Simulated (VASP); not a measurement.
Calculation: PBE GGA with spin-orbit coupling, VASP's PBE PAW potentials (set 64) (plane waves; VASP).

The input files of a VASP run:

POSCAR:
```
MgSe
1
    0.0000000000     2.7025610000     2.7025610000
    2.7025610000     0.0000000000     2.7025610000
    2.7025610000     2.7025610000     0.0000000000
Mg Se
1 1
Direct
  0.0000000000   0.0000000000   0.0000000000
  0.5000000000   0.5000000000   0.5000000000
```

KPOINTS:
```
K-points
0
gamma
9 9 9
```

**INCAR**
```
ALGO = Normal
EDIFF = 1E-6
ENCUT = 300
GGA = PE
GGA_COMPAT = .False.
ISIF = 2
ISMEAR = 0
LASPH = .True.
LCHARG = .False.
LMAXMIX = 4
LNONCOLLINEAR = .True.
LORBIT = 11
LREAL = .False.
LSORBIT = .True.
LWAVE = .False.
MAGMOM = 0.0 0.0 0.0 0.0 0.0 0.0
NELM = 100
PREC = Accurate
SIGMA = 0.01
SYSTEM = MgSe
```

POTCAR, in this order: Mg Se (PBE.64 set). Program: vasp_ncl.

Output of the run:

### OSZICAR
```
       N       E                     dE             d eps       ncg     rms          rms(c)
DAV:   1     0.188889793743E+02    0.18889E+02   -0.21885E+03  1136   0.515E+02
DAV:   2    -0.636392645696E+01   -0.25253E+02   -0.23218E+02  1640   0.108E+02
DAV:   3    -0.776458003126E+01   -0.14007E+01   -0.13975E+01  1456   0.273E+01
DAV:   4    -0.777207932559E+01   -0.74993E-02   -0.74989E-02  1344   0.250E+00
DAV:   5    -0.777213395016E+01   -0.54625E-04   -0.54623E-04  1440   0.210E-01    0.307E+00
DAV:   6    -0.752383960295E+01    0.24829E+00   -0.26997E-01  1216   0.340E+00    0.196E+00
DAV:   7    -0.748258400984E+01    0.41256E-01   -0.14352E-01  1408   0.248E+00    0.101E+00
DAV:   8    -0.748230612754E+01    0.27788E-03   -0.36916E-03  1328   0.472E-01    0.553E-01
DAV:   9    -0.748238240850E+01   -0.76281E-04   -0.83455E-04  1344   0.257E-01    0.147E-01
DAV:  10    -0.748237195035E+01    0.10458E-04   -0.12335E-05  1368   0.294E-02    0.113E-01
DAV:  11    -0.748237704555E+01   -0.50952E-05   -0.73950E-05  1352   0.565E-02    0.132E-02
DAV:  12    -0.748237484033E+01    0.22052E-05   -0.41907E-06  1264   0.149E-02    0.103E-02
DAV:  13    -0.748237467603E+01    0.16430E-06   -0.10433E-06  1160   0.690E-03
   1 F= -.74823747E+01 E0= -.74823747E+01  d E =-.470307E-66  mag=     0.0000     0.0000     0.0000
```

**OUTCAR**
```
------------------------ aborting loop because EDIFF is reached ----------------------------------------
  FORCE on cell =-STRESS in cart. coord.  units (eV):
  Direction    XX          YY          ZZ          XY          YZ          ZX
  --------------------------------------------------------------------------------------
  Total        0.9225759      0.9225759      0.9225759      0.0000000      0.0000000      0.0000000
  in kB       37.4417531     37.4417531     37.4417531      0.0000000      0.0000000      0.0000000
  external PRESSURE =      37.4417531 kB  Pullay stress =       0.0000000 kB
  volume of cell :       39.48
      direct lattice vectors                 reciprocal lattice vectors
     0.000000000  2.702561000  2.702561000    -0.185009700  0.185009700  0.185009700
     2.702561000  0.000000000  2.702561000     0.185009700 -0.185009700  0.185009700
     2.702561000  2.702561000  0.000000000     0.185009700  0.185009700 -0.185009700
 POSITION                                       TOTAL-FORCE (eV/Angst)
 -----------------------------------------------------------------------------------
      0.00000      0.00000      0.00000         0.000000     -0.000000      0.000000
      2.70256      2.70256      2.70256        -0.000000      0.000000     -0.000000
 -----------------------------------------------------------------------------------
    total drift:                               -0.000000     -0.000000     -0.000000
  FREE ENERGIE OF THE ION-ELECTRON SYSTEM (eV)
  ---------------------------------------------------
  free  energy   TOTEN  =        -7.4823746760 eV

  energy  without entropy=       -7.4823746760  energy(sigma->0) =       -7.48237468

 total charge

# of ion       s       p       d       tot
------------------------------------------
    1        0.144   0.128   0.036   0.308
    2        1.434   2.520   0.013   3.967
--------------------------------------------------
tot          1.578   2.648   0.049   4.275

 magnetization (x)

# of ion       s       p       d       tot
------------------------------------------
    1        0.000   0.000   0.000   0.000
    2        0.000  -0.000   0.000  -0.000
--------------------------------------------------
tot          0.000  -0.000   0.000  -0.000

 magnetization (y)

# of ion       s       p       d       tot
------------------------------------------
    1        0.000   0.000   0.000   0.000
    2       -0.000   0.000   0.000   0.000
--------------------------------------------------
tot          0.000   0.000   0.000   0.000

 magnetization (z)

# of ion       s       p       d       tot
------------------------------------------
    1        0.000   0.000   0.000   0.000
    2       -0.000   0.000   0.000  -0.000
--------------------------------------------------
tot         -0.000   0.000   0.000   0.000

 Ion:    1  E_soc:     -0.0000648

 Ion:    2  E_soc:     -0.0344800
```
(Selected blocks of OUTCAR.)

The structure is rock-salt MgSe from a computed database's entry, with the cell scaled from the entry's size; how it stands against other phases isn't given here. The cell was not relaxed at this level, and the positive pressure shows that it is compressed. The run is one of a series of settings (GGA_COMPAT = .FALSE., LNONCOLLINEAR = .TRUE., LSORBIT = .TRUE., MAGMOM = 0.0 0.0 0.0 0.0 0.0 0.0, program vasp_ncl against the base run), some of them coarse on purpose.
